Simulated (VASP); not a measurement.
Computed with PBEsol GGA, VASP's PBE PAW potentials (set 64) (plane waves; VASP).

Gaps are without spin-orbit coupling.

The volume per atom comes out as 9.96 Å³/atom and the band gap (over mesh and band path) is 3.52 eV. The smallest direct gap (over mesh and band path) is 4.43 eV.

Q: Which relaxed crystal gives these values?
A) WS2, P6_3/mmc (194)
B) CuGaSe2, I-42d (122)
C) MgH2, P4_2/mnm (136)
D) CuI, P6_3mc (186)

A: C, MgH2, P4_2/mnm (136)
